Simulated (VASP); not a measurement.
The cell holds one AlN (zinc blende) (110) slab, with vacuum along c, ions free to move until forces fall under 0.03 eV/Å, no reconstruction beyond this cell, dipole correction on. Ionisation potential and electron affinity count from the cell's own band edges, surface states included.

Here is the system:

```xyz
12
Lattice="4.3775 0.0000 0.0000 0.0000 3.0954 0.0000 0.0000 0.0000 24.2776" Properties=species:S:1:pos:R:3 pbc="T T T"
Al     4.2144     0.0000    15.8086
Al     2.2105     1.5477    14.5096
Al     0.0239     0.0000    12.8972
Al     2.2126     1.5477    11.3805
Al     0.0218     0.0000     9.7680
Al     2.0256     1.5477     8.4690
N      1.1335     0.0000    14.4686
N      3.3404     1.5477    15.9994
N      1.1155     0.0000    11.3590
N      3.3042     1.5477    12.9186
N      1.1517     0.0000     8.2782
N      3.3223     1.5477     9.8090
```

Calculation: PBEsol GGA, VASP's PBE PAW potentials (set 64) (plane waves; VASP 6.6.1). Numerical set-up: 450 eV cut-off, 5×7×1 Γ-centred mesh, Gaussian smearing of 0.050 eV, potentials Al N.

Slab and bulk use different k-meshes, so the surface energy is good to a few per cent at best.

**Question.** Predict its surface energy, ionisation potential, electron affinity.

**Answer.** 
surface energy: 152 meV/Å²
ionisation potential: 5.74 eV
electron affinity: 3.12 eV

The cell is a thin slab with vacuum, built from AlN (zinc blende, a metastable form; wurtzite is the usual one): (110) face.
